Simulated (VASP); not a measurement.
PbO₂ (rutile): the band gap from VASP (plane waves, PAW) at several levels of theory. Gaps are without spin-orbit coupling and are read only at the points of a 5×5×7 k-mesh and a band path. Such sampling can miss a band crossing, so the LDA and PBE values cannot be told from zero: none of the three levels shows a resolved gap. Each level names its cell: its own relaxed one, PBE's, or a given one near the measured cell.

```tsv
level	band gap (eV)
LDA (own cell)	0.04
PBE (own cell)	0.03
PBEsol (own cell)	0 (metallic)
```

The cell of the LDA (own cell) run:

```cif
data_O4Pb2
_chemical_formula_sum 'Pb2 O4'
_space_group_name_H-M_alt 'P42/mnm'
_space_group_IT_number 136
_space_group_name_Hall '-P 4n 2n'
_cell_length_a 4.93972
_cell_length_b 4.93972
_cell_length_c 3.39622
_cell_angle_alpha 90.000
_cell_angle_beta 90.000
_cell_angle_gamma 90.000
loop_
_atom_site_label
_atom_site_type_symbol
_atom_site_symmetry_multiplicity
_atom_site_Wyckoff_symbol
_atom_site_fract_x
_atom_site_fract_y
_atom_site_fract_z
_atom_site_occupancy
Pb1 Pb 2 a 0.00000 0.00000 0.00000 1
O1 O 4 f 0.30730 0.30730 0.00000 1
```

The compound is PbO2 in the rutile structure.
